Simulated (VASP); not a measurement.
# LuP (P4/nmm) in VASP: single point with PBEsol

Aim: the single point of LuP with PBEsol.

All numbers are computed with VASP 6.6.1; they aren't measurements. Logs are shortened: lines on timing, memory, paths and dates and some standing lists are left out, and cuts for length are marked.

**1. The cell of the first run**

It takes space group P4/nmm (No. 129, tetragonal). The conventional cell has a = 4.861 Å, b = 4.861 Å, c = 3.213 Å, α = 90.00°, β = 90.00°, γ = 90.00°. Lu (site symmetry 4mm) has 8 P at 2.74 to 3.12 Å and 6 Lu at 3.21 to 3.51 Å within 3.6 Å. Within 3.6 Å of P (site symmetry -4m2) lie 8 Lu at 2.74 to 3.12 Å and 6 P at 3.21 to 3.44 Å.

**2. Single point, PBEsol**

Input file INCAR:

```
SYSTEM = LuP
PREC = Accurate
ENCUT = 520
EDIFF = 1E-6
ISMEAR = 0
SIGMA = 0.05
LREAL = .False.
LASPH = .True.
NELM = 100
ALGO = Normal
ISIF = 2
LWAVE = .False.
LCHARG = .False.
GGA = PS
NBANDS = 38
```

Input file KPOINTS:

```
regular mesh
0
Gamma
  8 8 6
  0 0 0
```

Input file POSCAR:

```
LuP
1.0
    4.8605895601      0.0000000000      0.0000000000
    0.0000000000      4.8605895601      0.0000000000
    0.0000000000      0.0000000000      3.2127686228
Lu P
2 2
Direct
    0.5000000000      0.0000000000      0.3914397519
    0.0000000000      0.5000000000      0.6085602481
    0.0000000000      0.0000000000      0.0000000000
    0.5000000000      0.5000000000      0.0000000000
```

Potentials or basis: VASP PAW PBE potentials, release 64 (Lu, P).

Run with:

```
$ cat potpaw_PBE.64/Lu/POTCAR potpaw_PBE.64/P/POTCAR > POTCAR
$ mpirun -np 1 vasp_std > vasp.out
```

OUTCAR:

```text
SYSTEM = LuP
   PREC = Accurate
   ENCUT = 520
   EDIFF = 1E-6
   ISMEAR = 0
   LREAL = .False.
   LASPH = .True.
   NELM = 100
   ISIF = 2
   GGA = PS

 ion  position               nearest neighbor table
   1  0.500  0.000  0.391-   3 2.74   4 2.74   4 2.74   3 2.74   4 3.12   3 3.12   3 3.12   4 3.12
                             2 3.51   2 3.51   2 3.51   2 3.51
   2  0.000  0.500  0.609-   3 2.74   4 2.74   3 2.74   4 2.74   3 3.12   3 3.12   4 3.12   4 3.12
                             1 3.51   1 3.51   1 3.51   1 3.51
   3  0.000  0.000  0.000-   1 2.74   2 2.74   2 2.74   1 2.74   2 3.12   2 3.12   1 3.12   1 3.12

   4  0.500  0.500  0.000-   1 2.74   2 2.74   1 2.74   2 2.74   2 3.12   1 3.12   2 3.12   1 3.12

  LATTYP: Found a simple tetragonal cell.
 ALAT       =     4.8605895601
 C/A-ratio  =     0.6609833196

  Lattice vectors:

 A1 = (   4.8605895601,   0.0000000000,   0.0000000000)
 A2 = (   0.0000000000,   4.8605895601,   0.0000000000)
 A3 = (   0.0000000000,   0.0000000000,   3.2127686228)

Analysis of symmetry for initial positions (statically):
=====================================================================
 Subroutine PRICEL returns:
 Original cell was already a primitive cell.

 Routine SETGRP: Setting up the symmetry group for a
 simple tetragonal supercell.

 Subroutine GETGRP returns: Found 16 space group operations
 (whereof  8 operations were pure point group operations)
 out of a pool of 16 trial point group operations.

The static configuration has the point symmetry D_2d.
 The point group associated with its full space group is D_4h.

Analysis of symmetry for dynamics (positions and initial velocities):
=====================================================================
 Subroutine PRICEL returns:
 Original cell was already a primitive cell.

 Routine SETGRP: Setting up the symmetry group for a
 simple tetragonal supercell.

 Subroutine GETGRP returns: Found 16 space group operations
 (whereof  8 operations were pure point group operations)
 out of a pool of 16 trial point group operations.

The dynamic configuration has the point symmetry D_2d.
 The point group associated with its full space group is D_4h.

 Subroutine INISYM returns: Found 16 space group operations
 (whereof  8 operations are pure point group operations),
 and found     1 'primitive' translations

----------------------------------------------------------------------------------------

                                     Primitive cell

  volume of cell :      75.9027

  direct lattice vectors                    reciprocal lattice vectors
     4.860589560  0.000000000  0.000000000     0.205736359  0.000000000  0.000000000
     0.000000000  4.860589560  0.000000000     0.000000000  0.205736359  0.000000000
     0.000000000  0.000000000  3.212768623     0.000000000  0.000000000  0.311258020

  length of vectors
     4.860589560  4.860589560  3.212768623     0.205736359  0.205736359  0.311258020

  position of ions in fractional coordinates (direct lattice)
     0.500000000  0.000000000  0.391439752
     0.000000000  0.500000000  0.608560248
     0.000000000  0.000000000  0.000000000
     0.500000000  0.500000000  0.000000000

  ion indices of the primitive-cell ions
   primitive index   ion index
                 1           1
                 2           2
                 3           3
                 4           4

----------------------------------------------------------------------------------------

 KPOINTS: regular mesh

Automatic generation of k-mesh.
 Grid dimensions read from file:
 generate k-points for:    8    8    6

 Generating k-lattice:

  Cartesian coordinates                     Fractional coordinates (reciprocal lattice)
     0.025717045  0.000000000  0.000000000     0.125000000  0.000000000  0.000000000
     0.000000000  0.025717045  0.000000000     0.000000000  0.125000000  0.000000000
     0.000000000  0.000000000  0.051876337     0.000000000  0.000000000  0.166666667

  Length of vectors
     0.025717045  0.025717045  0.051876337

  Shift w.r.t. Gamma in fractional coordinates (k-lattice)
     0.000000000  0.000000000  0.000000000

 Subroutine IBZKPT returns following result:
 ===========================================

 Found     60 irreducible k-points:

 Following reciprocal coordinates:
            Coordinates               Weight
  0.000000  0.000000  0.000000      1.000000
  0.125000  0.000000  0.000000      4.000000
  0.250000  0.000000  0.000000      4.000000
  0.375000  0.000000  0.000000      4.000000
  0.500000  0.000000  0.000000      2.000000
  0.125000  0.125000  0.000000      4.000000
[... 16 lines left out ...]
  0.375000  0.125000  0.166667     16.000000
  0.500000  0.125000  0.166667      8.000000
 [... further k-points ...]
   k-points           NKPTS =     60   k-points in BZ     NKDIM =     60   number of bands    NBANDS=     38
   number of dos      NEDOS =    301   number of ions     NIONS =      4
   total plane-waves  NPLWV =  31104
   dimension x,y,z NGX =    36 NGY =   36 NGZ =   24
   dimension x,y,z NGXF=    72 NGYF=   72 NGZF=   48
   ions per type =               2   2
   NGX,Y,Z   is equivalent  to a cutoff of  12.31, 12.31, 12.42 a.u.
   NGXF,Y,Z  is equivalent  to a cutoff of  24.63, 24.63, 24.84 a.u.
 SYSTEM =  LuP
   PREC   = accura    normal or accurate (medium, high low for compatibility)
   ISTART =      0    job   : 0-new  1-cont  2-samecut
   ICHARG =      2    charge: 1-file 2-atom 10-const
   ISPIN  =      1    spin polarized calculation?
   LNONCOLLINEAR =      F non collinear calculations
   LSORBIT =      F    spin-orbit coupling
   LASPH  =      T    aspherical Exc in radial PAW
   ENCUT  =  520.0 eV  38.22 Ry    6.18 a.u.   9.04  9.04  5.97*2*pi/ulx,y,z
   NELM   =    100;   NELMIN=  2; NELMDL= -5     # of ELM steps
   EDIFF  = 0.1E-05   stopping-criterion for ELM
   LREAL  =      F    real-space projection
   EDIFFG = 0.1E-04   stopping-criterion for IOM
   NSW    =      0    number of steps for IOM
   IBRION =     -1    ionic relax: 0-MD 1-quasi-New 2-CG
   NFREE  =      0    steps in history (QN), initial steepest desc. (CG)
   ISIF   =      2    stress and relaxation
   ISYM   =      2    0-nonsym 1-usesym 2-fastsym
   POTIM  = 0.5000    time-step for ionic-motion
   TEBEG  =    0.0;   TEEND  =   0.0 temperature during run
   PSTRESS=    0.0 pullay stress
   NELECT =      60.0000    total number of electrons
   NUPDOWN=      -1.0000    fix difference up-down
   EMIN   =  10.00;   EMAX   =-10.00  energy-range for DOS
   EFERMI =   0.00;   METHOD = LEGACY
   ISMEAR =     0;   SIGMA  =   0.05  broadening in eV -4-tet -1-fermi 0-gaus
   EFERMI_NEDOS =   21; number of points for ismear=-14 and -15
   IALGO  =     38    algorithm
   IMIX   =      4    mixing-type and parameters
     AMIX     =   0.40;   BMIX     =  1.00
     AMIX_MAG =   1.60;   BMIX_MAG =  1.00
  volume/ion in A,a.u.               =      18.98       128.05
  Fermi-wavevector in a.u.,A,eV,Ry     =   1.513699  2.860476 31.174812  2.291284
  Thomas-Fermi vector in A             =   2.623455
   LORBIT       =      0    0 simple, 1 ext, 2 COOP (PROOUT), +10 PAW based schemes
   GGA     = PS    functional components
   LHFCALC =     F    Hartree Fock is set to
   AEXX    =    0.0000 exact exchange contribution
   IVDW    =     0    specifies the selected vdW correction
   LEPSILON=     F    determine dielectric tensor
   LRPA    =     F    only Hartree local field effects (RPA)
 non-spin polarized calculation
 Gauss-broadening in eV      SIGMA  =   0.05
  energy-cutoff  :      520.00
  volume of cell :       75.90
 maximum number of plane-waves:      2068
   NGX = 19   NGY = 19   NGZ = 11

 number of electron      60.0000038 magnetization

 Free energy of the ion-electron system (eV)
  ---------------------------------------------------
  ext. energy  EPLUGINS =         0.00000000
  ---------------------------------------------------
  free energy    TOTEN  =       -25.64913343 eV

  energy without entropy =      -25.64559955  energy(sigma->0) =      -25.64736649

 E-fermi :   5.4708     XC(G=0): -11.7016

 val. band max:        5.4668610562   @ k =   0.1250   0.0000   0.1667
 cond. band min:       5.4727397978   @ k =   0.5000   0.3750   0.0000
 fundamental gap:      0.0058787416
 Fermi energy:         5.4707659245

 k-point     1 :       0.0000    0.0000    0.0000
  band No.  band energies     occupation
      1     -50.6956      2.00000
      2     -50.6779      2.00000
      3     -21.5341      2.00000
      4     -21.5341      2.00000
      5     -21.3055      2.00000
      6     -21.3055      2.00000
[... 30 lines left out ...]
     37       9.7757      0.00000
     38       9.7757      0.00000

 k-point     2 :       0.1250    0.0000    0.0000
  band No.  band energies     occupation
      1     -50.6950      2.00000
      2     -50.6785      2.00000
      3     -21.5283      2.00000
      4     -21.5255      2.00000
      5     -21.3174      2.00000
      6     -21.3143      2.00000
[... 30 lines left out ...]
     37       9.6368      0.00000
     38       9.7932      0.00000

 k-point     3 :       0.2500    0.0000    0.0000
  band No.  band energies     occupation
      1     -50.6930      2.00000
      2     -50.6804      2.00000
      3     -21.5107      2.00000
      4     -21.5010      2.00000
      5     -21.3499      2.00000
      6     -21.3394      2.00000
[... 30 lines left out ...]
     37       9.8302      0.00000
     38      10.2348      0.00000

 k-point     4 :       0.3750    0.0000    0.0000
  band No.  band energies     occupation
      1     -50.6901      2.00000
      2     -50.6833      2.00000
      3     -21.4809      2.00000
      4     -21.4642      2.00000
      5     -21.3942      2.00000
      6     -21.3767      2.00000
[... 30 lines left out ...]
     37       9.8336      0.00000
     38      10.9658      0.00000
[... 703 lines left out ...]
      4     -21.4434      2.00000
      5     -21.3835      2.00000
      6     -21.3053      2.00000
[... 30 lines left out ...]
     37       9.7510      0.00000
     38      11.2636      0.00000

 k-point    23 :       0.3750    0.1250    0.1667
  band No.  band energies     occupation
      1     -50.6831      2.00000
      2     -50.6770      2.00000
      3     -21.5036      2.00000
      4     -21.4307      2.00000
      5     -21.4026      2.00000
      6     -21.3259      2.00000
[... 30 lines left out ...]
     37       9.9742      0.00000
     38      10.9749      0.00000

 k-point    24 :       0.5000    0.1250    0.1667
  band No.  band energies     occupation
      1     -50.6801      2.00000
      2     -50.6801      2.00000
      3     -21.4728      2.00000
      4     -21.4728      2.00000
      5     -21.3618      2.00000
      6     -21.3618      2.00000
[... 30 lines left out ...]
     37      10.4860      0.00000
     38      10.4860      0.00000

 [... further k-points ...]
[... 5 lines left out ...]
  --------------------------------------------------------------------------------------
  -------------------------------------------------------------------------------------
  Total        0.1874239      0.1874239      0.1588486      0.0000000      0.0000000      0.0000000
  in kB        3.9561991      3.9561991      3.3530243      0.0000000      0.0000000      0.0000000
  external PRESSURE =       3.7551408 kB  Pullay stress =       0.0000000 kB

 VOLUME and BASIS-vectors are now :
 -----------------------------------------------------------------------------
  energy-cutoff  :      520.00
  volume of cell :       75.90
      direct lattice vectors                 reciprocal lattice vectors
     4.860589560  0.000000000  0.000000000     0.205736359  0.000000000  0.000000000
     0.000000000  4.860589560  0.000000000     0.000000000  0.205736359  0.000000000
     0.000000000  0.000000000  3.212768623     0.000000000  0.000000000  0.311258020

 POSITION                                       TOTAL-FORCE (eV/Angst)
 -----------------------------------------------------------------------------------
      2.43029      0.00000      1.25761        -0.000000     -0.000000      0.009849
      0.00000      2.43029      1.95516        -0.000000     -0.000000     -0.009849
      0.00000      0.00000      0.00000        -0.000000      0.000000      0.000000
      2.43029      2.43029      0.00000         0.000000     -0.000000      0.000000
 -----------------------------------------------------------------------------------
    total drift:                                0.000000      0.000000      0.000000

  FREE ENERGIE OF THE ION-ELECTRON SYSTEM (eV)
  ---------------------------------------------------
  free  energy   TOTEN  =       -25.6491334280 eV

  energy  without entropy=      -25.6455995541  energy(sigma->0) =      -25.64736649
```

Wall time 71 s (1 thread of Intel Xeon 6975P-C (Granite Rapids), shared host); peak memory 0.29 GiB.

What came out:

```
Free energy            : -25.6491 eV
Pressure               : 0.4 GPa
Largest force          : 0.010 eV/Å
Band gap on the k mesh : zero (band 30 reaches 5.76 eV, above the bottom of band 31 at 4.96 eV)
```

Forces in eV/Å, atoms in the order of the input:
```
Lu   0.000  0.000  0.010
Lu   0.000  0.000 -0.010
P    0.000  0.000  0.000
P    0.000  0.000  0.000
```

Levels at points of the mesh, in eV from the Fermi level:
| k point | band 27 | band 28 | band 29 | band 30 | band 31 | band 32 | band 33 | band 34 |
| --- | --- | --- | --- | --- | --- | --- | --- | --- |
| (0.00, 0.00, 0.00) | -2.00 | -0.99 | -0.55 | -0.24 | -0.24 | 1.06 | 1.31 | 3.70 |
| (0.50, 0.00, 0.00) | -3.03 | -3.03 | -0.31 | -0.31 | 1.19 | 1.19 | 2.90 | 2.90 |
| (0.50, 0.50, 0.00) | -1.69 | -1.69 | 0.29 | 0.29 | 0.35 | 0.35 | 3.43 | 3.43 |
| (0.00, 0.00, 0.50) | -4.51 | -4.51 | -1.38 | -1.38 | 1.06 | 3.31 | 3.31 | 3.62 |
| (0.50, 0.00, 0.50) | -3.40 | -3.40 | -1.60 | -1.60 | 1.36 | 1.36 | 1.99 | 1.99 |
| (0.50, 0.50, 0.50) | -3.38 | -3.38 | -1.00 | -1.00 | 0.21 | 0.21 | 1.91 | 1.91 |

Caveat: the PAW data sets were made with another functional, which shifts forces and pressure a little; spin-orbit coupling is left out, which moves the levels of the heavy elements.
